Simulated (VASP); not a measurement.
Consider the following.

```xyz
4
Lattice="3.4926 0.0000 0.0000 -1.7463 3.0247 0.0000 0.0000 0.0000 11.2376" Properties=species:S:1:pos:R:3 pbc="T T T"
Lu    -0.0577    -0.0478    -0.0047
Lu    -0.0254    -0.0077     5.6912
Lu     0.0701     2.0330     2.7763
Lu     1.7594     1.0472     8.3936
```

All values below come from PBE GGA, VASP's PBE PAW potentials (set 64) (plane waves; VASP). Run with 300 eV cut-off, 5×5×2 Γ-centred mesh, Gaussian smearing of 0.10 eV, potentials Lu_3.

**Question.** The ions, cell shape and volume are relaxed. Predict the relaxed structure.

**Answer.** 
```xyz
4
Lattice="3.4891 0.0002 0.0023 -1.7444 3.0214 0.0001 0.0070 0.0045 11.1461" Properties=species:S:1:pos:R:3 pbc="T T T"
Lu     1.7427     3.0182     0.0038
Lu     0.0071     0.0065     5.5726
Lu     0.0064     2.0132     2.7868
Lu     1.7438     1.0120     8.3606
```
Space group P6_3/mmc (194), at a tolerance of 0.03 Å.

**Question.** How do energy and volume change from the first to the last step?

**Answer.** The energy (σ→0) changes by -10.2 meV/atom and the volume by -1.0 %, in 17 ionic steps.

The structure was generated: Lu was put into an ordered model structure, which need not be its known phase. In the starting cell atoms are displaced from their ideal sites. This run relaxes it. The k-mesh is coarse (spacing up to 0.42 per Å, 2π included), so the numbers may not be converged in it. The run is one of a series of settings (EDIFFG = -0.01, IBRION = 2, ISIF = 3, NSW = 50 against the base run), some of them coarse on purpose.
